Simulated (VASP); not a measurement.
The input files of a VASP run:

**INCAR**
```
SYSTEM = Ba
PREC = Accurate
ENCUT = 400
EDIFF = 1E-6
NELM = 100
ALGO = Normal
LREAL = .FALSE.
LASPH = .TRUE.
ISMEAR = 1
SIGMA = 0.1
LMAXMIX = 4
LWAVE = .FALSE.
LCHARG = .FALSE.
ISIF = 2
METAGGA = R2SCAN
LEPSILON = .TRUE.
```

### KPOINTS
```
Automatic mesh
0
Gamma
8 8 8
0 0 0
```

POSCAR:
```
Ba
1
   -2.5100000000     2.5100000000     2.5100000000
    2.5100000000    -2.5100000000     2.5100000000
    2.5100000000     2.5100000000    -2.5100000000
Ba
1
Direct
  0.0000000000   0.0000000000   0.0000000000
```

POTCAR, in this order: Ba_sv (PBE.64 set). Program: vasp_std.

The run wrote:

File standard output:
```
...
 Reading from existing POTCAR
 Reading from existing POTCAR

 -----------------------------------------------------------------------------
|                                                                             |
|               ----> ADVICE to this user running VASP <----                  |
|                                                                             |
|     You enforced a specific xc type in the INCAR file but a different       |
|     type was found in the POTCAR file.                                      |
|     I HOPE YOU KNOW WHAT YOU ARE DOING!                                     |
|                                                                             |
 -----------------------------------------------------------------------------

 LDA part: xc-table for (None), standard interpolation
 POSCAR, INCAR and KPOINTS ok, starting setup
 WAVECAR not read
 entering main loop
       N       E                     dE             d eps       ncg     rms          rms(c)
DAV:   1     0.280738787907E+02    0.28074E+02   -0.39449E+03   522   0.772E+02
DAV:   2    -0.270711474959E+02   -0.55145E+02   -0.54597E+02   629   0.150E+02
DAV:   3    -0.292015691323E+02   -0.21304E+01   -0.21195E+01   640   0.335E+01
DAV:   4    -0.292573375038E+02   -0.55768E-01   -0.55746E-01   869   0.472E+00
DAV:   5    -0.292581606212E+02   -0.82312E-03   -0.82306E-03   688   0.324E-01    0.161E+00
DAV:   6    -0.264204472706E+02    0.28377E+01   -0.15798E+00   552   0.633E+00    0.139E+00
DAV:   7    -0.264208516419E+02   -0.40437E-03   -0.40159E-02   665   0.179E+00    0.141E+00
DAV:   8    -0.264222518582E+02   -0.14002E-02   -0.15393E-03   823   0.246E-01    0.141E+00
DAV:   9    -0.263358164921E+02    0.86435E-01   -0.34969E-01   565   0.544E+00    0.354E+00
DAV:  10    -0.260166456548E+02    0.31917E+00   -0.20191E+00   546   0.146E+01    0.315E+00
DAV:  11    -0.262266042307E+02   -0.20996E+00   -0.18587E-01   534   0.499E+00    0.203E+00
DAV:  12    -0.263441155043E+02   -0.11751E+00   -0.57069E-02   566   0.239E+00    0.151E+00
DAV:  13    -0.263839556251E+02   -0.39840E-01   -0.14350E-02   759   0.790E-01    0.131E+00
DAV:  14    -0.263796725994E+02    0.42830E-02   -0.27342E-04   629   0.165E-01    0.134E+00
DAV:  15    -0.264281246690E+02   -0.48452E-01   -0.24948E-02   587   0.163E+00    0.823E-01
DAV:  16    -0.264357036062E+02   -0.75789E-02   -0.15430E-02   633   0.105E+00    0.205E-01
DAV:  17    -0.264365356416E+02   -0.83204E-03   -0.33570E-03   603   0.473E-01    0.427E-02
DAV:  18    -0.264365221695E+02    0.13472E-04   -0.68421E-04   636   0.216E-01    0.910E-02
DAV:  19    -0.264364991826E+02    0.22987E-04   -0.10247E-04   658   0.106E-01    0.318E-02
DAV:  20    -0.264365287240E+02   -0.29541E-04   -0.27438E-05   613   0.455E-02    0.217E-02
DAV:  21    -0.264365471509E+02   -0.18427E-04   -0.38383E-05   567   0.543E-02    0.199E-02
DAV:  22    -0.264365479254E+02   -0.77447E-06   -0.51827E-06   774   0.201E-02
   1 F= -.26436548E+02 E0= -.26436492E+02  d E =-.166347E-03

 -----------------------------------------------------------------------------
|                                                                             |
|     EEEEEEE  RRRRRR   RRRRRR   OOOOOOO  RRRRRR      ###     ###     ###     |
|     E        R     R  R     R  O     O  R     R     ###     ###     ###     |
|     E        R     R  R     R  O     O  R     R     ###     ###     ###     |
|     EEEEE    RRRRRR   RRRRRR   O     O  RRRRRR       #       #       #      |
|     E        R   R    R   R    O     O  R   R                               |
|     E        R    R   R    R   O     O  R    R      ###     ###     ###     |
|     EEEEEEE  R     R  R     R  OOOOOOO  R     R     ###     ###     ###     |
|                                                                             |
|     You have switched on METAGGA and linear-response routines. This         |
|     combination is currently not supported. If you have selected            |
|     LEPSILON=.TRUE., you can try using LCALCEPS=.TRUE. instead. In all      |
|     other cases, VASP will stop. SOOO sorry...                              |
|                                                                             |
|       ---->  I REFUSE TO CONTINUE WITH THIS SICK JOB ... BYE!!! <----       |
|                                                                             |
 -----------------------------------------------------------------------------
```

Problem. Read input and log: which fault does this run have?
(A) ICHARG = 11 asks for a fixed density, but there is no CHGCAR
(B) LEPSILON was set with a meta-GGA
(C) the lattice vectors form a left-handed set
(D) Methfessel-Paxton smearing was used on a material with a gap

Solution. B, LEPSILON was set with a meta-GGA. VASP stops with an error: You have switched on METAGGA and linear-response routines. This combination is currently not supported. If you have selected LEPSILON=.TRUE., you can try using LCALCEPS=.TRUE. instead. In all other cases, VASP will stop. SOOO sorry... ----> I REFUSE TO CONTINUE WITH THIS SICK JOB ... BYE!!! <----

To mend it here, remove LEPSILON: Ba is a metal, so it has no finite static dielectric constant to compute. For a material with a gap, use a GGA with LEPSILON, or finite fields (LCALCEPS) with the meta-GGA. The plain static run on this cell (PBE GGA, plane waves, VASP's PBE PAW potentials (set 64)) converges, and its OSZICAR ends with
```
   1 F= -.19122045E+01 E0= -.19121126E+01  d E =-.275761E-03
```

The compound is Ba in the bcc structure. The cell was not relaxed at this level.
